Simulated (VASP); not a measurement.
# ScF3 (Pm-3m) in VASP: a series of runs

The runs below take ScF3 through single point, with LDA, r2SCAN.

Everything below comes from runs of VASP 6.6.1. Logs are shortened: lines on timing, memory, paths and dates and some standing lists are left out, and cuts for length are marked.

## (1) The cell of the first run

The structure is cubic, space group Pm-3m (No. 221). The conventional cell has a = 4.020 Å, b = 4.020 Å, c = 4.020 Å, α = 90.00°, β = 90.00°, γ = 90.00°. Within 2.7 Å of Sc (site symmetry m-3m) lie 6 F at 2.01 Å. F (site symmetry 4/mmm) has 2 Sc at 2.01 Å within 2.7 Å.

## (2) Single point, LDA

INCAR reads:

```
SYSTEM = ScF3
PREC     = Accurate       ! precision mode
ENCUT    = 600            ! plane-wave cutoff, eV
EDIFF    = 1E-6           ! SCF threshold, eV
ISMEAR   = 0              ! smearing method
SIGMA    = 0.01           ! smearing width, eV
LREAL    = .FALSE.        ! projectors in reciprocal space
LASPH    = .TRUE.         ! aspherical terms in the spheres
NELM     = 120            ! most SCF steps
ALGO     = Normal         ! electronic algorithm
ISIF     = 2              ! what is computed and relaxed
LWAVE    = .FALSE.        ! write WAVECAR
LCHARG   = .TRUE.         ! write CHGCAR
GGA      = CA             ! functional
LELF     = .TRUE.         ! ELF
LVHAR    = .TRUE.       
NBANDS   = 24             ! bands
GGA_COMPAT= .FALSE.
```

KPOINTS reads:

```
Automatic mesh
0
G
  6 6 6
  0 0 0
```

POSCAR reads:

```
ScF3
1.0
    4.0200000000      0.0000000000      0.0000000000
    0.0000000000      4.0200000000      0.0000000000
    0.0000000000      0.0000000000      4.0200000000
Sc F
1 3
Direct
    0.0000000000      0.0000000000      0.0000000000
    0.5000000000      0.0000000000      0.0000000000
    0.0000000000      0.5000000000      0.0000000000
    0.0000000000      0.0000000000      0.5000000000
```

Potentials or basis: VASP PAW LDA potentials, release 64 (Sc_sv, F).

Command:

```sh
cat potpaw_LDA.64/Sc_sv/POTCAR potpaw_LDA.64/F/POTCAR > POTCAR
mpirun -np 1 vasp_std > vasp.out
```

OUTCAR:

```text
SYSTEM = ScF3
   PREC = Accurate
   ENCUT = 600
   EDIFF = 1E-6
   ISMEAR = 0
   LREAL = .FALSE.
   LASPH = .TRUE.
   NELM = 120
   ISIF = 2
   GGA = CA

 ion  position               nearest neighbor table
   1  0.000  0.000  0.000-   2 2.01   3 2.01   4 2.01   4 2.01   3 2.01   2 2.01
   2  0.500  0.000  0.000-   1 2.01   1 2.01
   3  0.000  0.500  0.000-   1 2.01   1 2.01
   4  0.000  0.000  0.500-   1 2.01   1 2.01

  LATTYP: Found a simple cubic cell.
 ALAT       =     4.0200000000

  Lattice vectors:

 A1 = (   4.0200000000,   0.0000000000,   0.0000000000)
 A2 = (   0.0000000000,   4.0200000000,   0.0000000000)
 A3 = (   0.0000000000,   0.0000000000,   4.0200000000)

Analysis of symmetry for initial positions (statically):
=====================================================================
 Subroutine PRICEL returns:
 Original cell was already a primitive cell.

 Routine SETGRP: Setting up the symmetry group for a
 simple cubic supercell.

 Subroutine GETGRP returns: Found 48 space group operations
 (whereof 48 operations were pure point group operations)
 out of a pool of 48 trial point group operations.

The static configuration has the point symmetry O_h .

Analysis of symmetry for dynamics (positions and initial velocities):
=====================================================================
 Subroutine PRICEL returns:
 Original cell was already a primitive cell.

 Routine SETGRP: Setting up the symmetry group for a
 simple cubic supercell.

 Subroutine GETGRP returns: Found 48 space group operations
 (whereof 48 operations were pure point group operations)
 out of a pool of 48 trial point group operations.

The dynamic configuration has the point symmetry O_h .

 Subroutine INISYM returns: Found 48 space group operations
 (whereof 48 operations are pure point group operations),
 and found     1 'primitive' translations

----------------------------------------------------------------------------------------

                                     Primitive cell

  volume of cell :      64.9648

  direct lattice vectors                    reciprocal lattice vectors
     4.020000000  0.000000000  0.000000000     0.248756219  0.000000000  0.000000000
     0.000000000  4.020000000  0.000000000     0.000000000  0.248756219  0.000000000
     0.000000000  0.000000000  4.020000000     0.000000000  0.000000000  0.248756219

  length of vectors
     4.020000000  4.020000000  4.020000000     0.248756219  0.248756219  0.248756219

[... 79 lines left out ...]
   EDIFF  = 0.1E-05   stopping-criterion for ELM
   LREAL  =      F    real-space projection
   EDIFFG = 0.1E-04   stopping-criterion for IOM
   NSW    =      0    number of steps for IOM
   IBRION =     -1    ionic relax: 0-MD 1-quasi-New 2-CG
   NFREE  =      0    steps in history (QN), initial steepest desc. (CG)
   ISIF   =      2    stress and relaxation
   ISYM   =      2    0-nonsym 1-usesym 2-fastsym
   POTIM  = 0.5000    time-step for ionic-motion
   TEBEG  =    0.0;   TEEND  =   0.0 temperature during run
   PSTRESS=    0.0 pullay stress
   NELECT =      32.0000    total number of electrons
   NUPDOWN=      -1.0000    fix difference up-down
   EMIN   =  10.00;   EMAX   =-10.00  energy-range for DOS
   EFERMI =   0.00;   METHOD = LEGACY
   ISMEAR =     0;   SIGMA  =   0.01  broadening in eV -4-tet -1-fermi 0-gaus
   EFERMI_NEDOS =   21; number of points for ismear=-14 and -15
   IALGO  =     38    algorithm
   IMIX   =      4    mixing-type and parameters
     AMIX     =   0.40;   BMIX     =  1.00
     AMIX_MAG =   1.60;   BMIX_MAG =  1.00
  volume/ion in A,a.u.               =      16.24       109.60
  Fermi-wavevector in a.u.,A,eV,Ry     =   1.292901  2.443230 22.743421  1.671594
  Thomas-Fermi vector in A             =   2.424581
   LORBIT       =      0    0 simple, 1 ext, 2 COOP (PROOUT), +10 PAW based schemes
   GGA     = CA    functional components
   LHFCALC =     F    Hartree Fock is set to
   AEXX    =    0.0000 exact exchange contribution
   IVDW    =     0    specifies the selected vdW correction
   LEPSILON=     F    determine dielectric tensor
   LRPA    =     F    only Hartree local field effects (RPA)
 non-spin polarized calculation
 Gauss-broadening in eV      SIGMA  =   0.01
  energy-cutoff  :      600.00
  volume of cell :       64.96
 maximum number of plane-waves:      2192
   NGX = 17   NGY = 17   NGZ = 17

 number of electron      32.0000040 magnetization

 Free energy of the ion-electron system (eV)
  ---------------------------------------------------
  ext. energy  EPLUGINS =         0.00000000
  ---------------------------------------------------
  free energy    TOTEN  =       -29.58027523 eV

  energy without entropy =      -29.58027523  energy(sigma->0) =      -29.58027523

 E-fermi :  -3.7860     XC(G=0):  -8.8476

 val. band max:       -3.8892886787   @ k =   0.5000   0.5000   0.5000
 cond. band min:       2.2689584686   @ k =   0.0000   0.0000   0.0000
 fundamental gap:      6.1582471473
 Fermi energy:        -3.7859636477

 k-point     1 :       0.0000    0.0000    0.0000
  band No.  band energies     occupation
      1     -49.2041      2.00000
      2     -28.2372      2.00000
      3     -28.2372      2.00000
      4     -28.2372      2.00000
      5     -23.5386      2.00000
      6     -23.2559      2.00000
[... 529 lines left out ...]
     23      10.9873      0.00000
     24      10.9873      0.00000

------------------------ aborting loop because EDIFF is reached ----------------------------------------

  FORCE on cell =-STRESS in cart. coord.  units (eV):
  Direction    XX          YY          ZZ          XY          YZ          ZX
  --------------------------------------------------------------------------------------
  -------------------------------------------------------------------------------------
  Total       -1.2045794     -1.2045794     -1.2045794     -0.0000000     -0.0000000      0.0000000
  in kB      -29.7076202    -29.7076202    -29.7076202     -0.0000000     -0.0000000      0.0000000
  external PRESSURE =     -29.7076202 kB  Pullay stress =       0.0000000 kB

 VOLUME and BASIS-vectors are now :
 -----------------------------------------------------------------------------
  energy-cutoff  :      600.00
  volume of cell :       64.96
      direct lattice vectors                 reciprocal lattice vectors
     4.020000000  0.000000000  0.000000000     0.248756219  0.000000000  0.000000000
     0.000000000  4.020000000  0.000000000     0.000000000  0.248756219  0.000000000
     0.000000000  0.000000000  4.020000000     0.000000000  0.000000000  0.248756219

 POSITION                                       TOTAL-FORCE (eV/Angst)
 -----------------------------------------------------------------------------------
      0.00000      0.00000      0.00000         0.000000      0.000000      0.000000
      2.01000      0.00000      0.00000         0.000000      0.000000      0.000000
      0.00000      2.01000      0.00000         0.000000      0.000000      0.000000
      0.00000      0.00000      2.01000         0.000000      0.000000      0.000000
 -----------------------------------------------------------------------------------
    total drift:                                0.000000      0.000000     -0.000000

  FREE ENERGIE OF THE ION-ELECTRON SYSTEM (eV)
  ---------------------------------------------------
  free  energy   TOTEN  =       -29.5802752253 eV

  energy  without entropy=      -29.5802752253  energy(sigma->0) =      -29.58027523
```

OSZICAR:

```text
N       E                     dE             d eps       ncg     rms          rms(c)
DAV:   1     0.413360096080E+03    0.41336E+03   -0.16504E+04   976   0.154E+03
DAV:   2     0.447410170273E+01   -0.40889E+03   -0.38492E+03  1208   0.450E+02
DAV:   3    -0.331848266377E+02   -0.37659E+02   -0.37156E+02  1352   0.154E+02
DAV:   4    -0.340563217872E+02   -0.87150E+00   -0.87055E+00  1280   0.225E+01
DAV:   5    -0.340743584757E+02   -0.18037E-01   -0.18036E-01  1208   0.310E+00    0.162E+01
DAV:   6    -0.297607610731E+02    0.43136E+01   -0.12327E+01  1424   0.481E+01    0.728E+00
DAV:   7    -0.296464122386E+02    0.11435E+00   -0.80790E-01  1216   0.656E+00    0.418E+00
DAV:   8    -0.295882900732E+02    0.58122E-01   -0.26973E-01  1456   0.562E+00    0.784E-01
DAV:   9    -0.295931927041E+02   -0.49026E-02   -0.18602E-01  1136   0.304E+00    0.111E+00
DAV:  10    -0.295803314898E+02    0.12861E-01   -0.67118E-02  1344   0.224E+00    0.151E-01
DAV:  11    -0.295804691291E+02   -0.13764E-03   -0.30017E-03  1368   0.846E-01    0.119E-01
DAV:  12    -0.295802732829E+02    0.19585E-03   -0.49612E-04  1344   0.411E-01    0.169E-02
DAV:  13    -0.295802770865E+02   -0.38035E-05   -0.27038E-05  1088   0.421E-02    0.162E-02
DAV:  14    -0.295802752526E+02    0.18339E-05   -0.13942E-05  1336   0.285E-02    0.204E-03
DAV:  15    -0.295802752253E+02    0.27308E-07   -0.26349E-07   712   0.629E-03
   1 F= -.29580275E+02 E0= -.29580275E+02  d E =-.379523E-50
```

stdout:

```text
POSCAR found type information on POSCAR ScF
 POSCAR found :  2 types and       4 ions
 scaLAPACK will be used
 LDA part: xc-table for (Slater(with rela. corr.)+CA(PZ))
 , standard interpolation
 POSCAR, INCAR and KPOINTS ok, starting setup
 FFT: planning ... GRIDC
 FFT: planning ... GRID_SOFT
 FFT: planning ... GRID
 WAVECAR not read
 entering main loop
```

It took 17 s on 1 thread of Intel Xeon 8481C, shared host; peak memory 0.17 GiB.

Results:

| Item | Value |
| --- | --- |
| Free energy | -29.5803 eV |
| Pressure | -3.0 GPa |
| Band gap on the k mesh | 6.16 eV (least direct gap 6.69 eV) |

A k mesh can miss the band edges.

## (3) Single point, r2SCAN

This run uses another cell than the first one, of 16.73 Å³/atom.

POSCAR reads:

```
ScF3
1.0
    4.0600000000      0.0000000000      0.0000000000
    0.0000000000      4.0600000000      0.0000000000
    0.0000000000      0.0000000000      4.0600000000
Sc F
1 3
Direct
    0.0000000000      0.0000000000      0.0000000000
    0.5000000000      0.0000000000      0.0000000000
    0.0000000000      0.5000000000      0.0000000000
    0.0000000000      0.0000000000      0.5000000000
```

INCAR.step1 reads:

```
ALGO = Normal ; EDIFF = 1E-5
ENCUT = 660 ; GGA = PE
GGA_COMPAT = False ; ISMEAR = 0
LASPH = True ; LCHARG = False
LREAL = False ; LWAVE = True
NBANDS = 24 ; NELM = 120
PREC = Accurate ; SIGMA = 0.01
```

INCAR.step2 reads:

```
ALGO = Normal ; EDIFF = 1E-6
ENCUT = 660 ; GGA_COMPAT = False
ISIF = 2 ; ISMEAR = 0
ISTART = 1 ; LASPH = True
LCHARG = True ; LELF = True
LMIXTAU = True ; LREAL = False
LVHAR = True ; LWAVE = False
METAGGA = R2SCAN ; NBANDS = 24
NELM = 120 ; PREC = Accurate
SIGMA = 0.01
```

KPOINTS reads:

```
k-points
0
Gamma
  6 6 6
```

Potentials or basis: VASP PAW PBE potentials, release 64 (Sc_sv, F).

Command:

```sh
cat potpaw_PBE.64/Sc_sv/POTCAR potpaw_PBE.64/F/POTCAR > POTCAR
cp INCAR.step1 INCAR
mpirun -np 1 vasp_std > vasp.out
cp INCAR.step2 INCAR
mpirun -np 1 vasp_std > vasp.out
```

Run time: 3.2 min. Hardware: 1 thread of Intel Xeon 8481C, shared host; peak memory 0.23 GiB.

The run converged. Its results:

| Quantity | Value |
| --- | --- |
| Free energy | -37.6449 eV |
| Pressure | -1.5 GPa |
| Band gap on the k mesh | 6.89 eV (least direct gap 7.41 eV) |

Levels at points of the mesh, in eV from the valence-band top:
| k point | band 14 | band 15 | band 16 | band 17 | band 18 | band 19 |
| --- | --- | --- | --- | --- | --- | --- |
| (0.00, 0.00, 0.00) | -0.51 | -0.51 | -0.51 | 6.89 | 6.89 | 6.89 |
| (0.50, 0.00, 0.00) | -0.66 | -0.52 | -0.52 | 6.93 | 7.70 | 7.70 |
| (0.50, 0.50, 0.00) | -0.88 | -0.88 | 0.00 | 7.73 | 7.73 | 8.32 |
| (0.50, 0.50, 0.50) | 0.00 | 0.00 | 0.00 | 8.36 | 8.36 | 8.36 |

Caveat: the PAW data sets were made with another functional, which shifts forces and pressure a little.
